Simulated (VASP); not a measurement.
Method: PBEsol GGA, VASP's PBE PAW potentials (set 64) (plane waves; VASP 6.6.1).

VASP input:

**KPOINTS**
```
K-points
0
G
 10 10 7
0 0 0
```

INCAR:
```
SYSTEM = CaSi2
PREC = Accurate
ENCUT = 400
EDIFF = 1E-7
NELM = 100
ALGO = Normal
LREAL = .FALSE.
LASPH = .TRUE.
ISMEAR = -5
GGA = PS
LWAVE = .FALSE.
LCHARG = .TRUE.
LORBIT = 11
NEDOS = 601
ISIF = 2
LEFG = .TRUE.
```

POSCAR:
```
CaSi2
1
    3.8745892638     0.0000000000     0.0000000000
   -1.9372946319     3.3554923168     0.0000000000
   -0.0000000000     0.0000000000     4.8055300232
Ca Si
1 2
Direct
  0.0000000000   0.0000000000   1.0000000000
  0.6666670000   0.3333330000   0.5862212081
  0.3333330000   0.6666670000   0.4137787919
```

POTCAR, in this order: Ca_sv Si (PBE.64 set). Program: vasp_std.

The resulting files:

OSZICAR:
```
       N       E                     dE             d eps       ncg     rms          rms(c)
DAV:   1     0.799709672049E+02    0.79971E+02   -0.72219E+03  2088   0.103E+03
DAV:   2    -0.115567638691E+02   -0.91528E+02   -0.89774E+02  2390   0.247E+02
DAV:   3    -0.148671228108E+02   -0.33104E+01   -0.32844E+01  3223   0.422E+01
DAV:   4    -0.149938348937E+02   -0.12671E+00   -0.12657E+00  3031   0.740E+00
DAV:   5    -0.149963554306E+02   -0.25205E-02   -0.25175E-02  3057   0.954E-01    0.563E+00
DAV:   6    -0.148948614337E+02    0.10149E+00   -0.64812E-02  2628   0.182E+00    0.333E+00
DAV:   7    -0.148521571390E+02    0.42704E-01   -0.10162E-01  2776   0.244E+00    0.186E-01
DAV:   8    -0.148516581723E+02    0.49897E-03   -0.80156E-03  2708   0.483E-01    0.900E-02
DAV:   9    -0.148516818238E+02   -0.23651E-04   -0.31655E-04  3141   0.118E-01    0.551E-02
DAV:  10    -0.148516641807E+02    0.17643E-04   -0.30165E-05  2757   0.436E-02    0.101E-02
DAV:  11    -0.148516797962E+02   -0.15615E-04   -0.23974E-06  2754   0.127E-02    0.661E-03
DAV:  12    -0.148516814678E+02   -0.16717E-05   -0.14055E-07  1942   0.289E-03    0.304E-03
DAV:  13    -0.148516795072E+02    0.19606E-05   -0.38209E-08  1425   0.168E-03    0.460E-04
DAV:  14    -0.148516793195E+02    0.18769E-06   -0.10323E-08  1355   0.688E-04    0.188E-04
DAV:  15    -0.148516792829E+02    0.36612E-07   -0.47286E-09  1230   0.427E-04
   1 F= -.14851679E+02 E0= -.14851679E+02  d E =0.000000E+00
```

### OUTCAR
```
------------------------ aborting loop because EDIFF is reached ----------------------------------------
  FORCE on cell =-STRESS in cart. coord.  units (eV):
  Direction    XX          YY          ZZ          XY          YZ          ZX
  --------------------------------------------------------------------------------------
  Total       -0.0392515     -0.0392515      0.1304033     -0.0000000     -0.0000000      0.0000000
  in kB       -1.0065699     -1.0065697      3.3440739     -0.0000000     -0.0000000      0.0000000
  external PRESSURE =       0.4436448 kB  Pullay stress =       0.0000000 kB
  volume of cell :       62.48
      direct lattice vectors                 reciprocal lattice vectors
     3.874589264  0.000000000  0.000000000     0.258091873  0.149009431  0.000000000
    -1.937294632  3.355492317  0.000000000     0.000000000  0.298018861  0.000000000
     0.000000000  0.000000000  4.805530023     0.000000000  0.000000000  0.208093591
  FREE ENERGIE OF THE ION-ELECTRON SYSTEM (eV)
  ---------------------------------------------------
  free  energy   TOTEN  =       -14.8516792829 eV

  energy  without entropy=      -14.8516792829  energy(sigma->0) =      -14.85167928

 total charge

# of ion       s       p       d       tot
------------------------------------------
    1        2.041   5.840   0.305   8.185
    2        0.769   0.910   0.000   1.679
    3        0.769   0.910   0.000   1.679
--------------------------------------------------
tot          3.579   7.660   0.305  11.543
```
(Selected blocks of OUTCAR.)

For a metal the tetrahedron method with Blöchl corrections gives inexact stress and forces.

The structure comes from a computed database's CaSi2 entry (P-3m1); how it stands against other phases isn't given here. It was relaxed first.
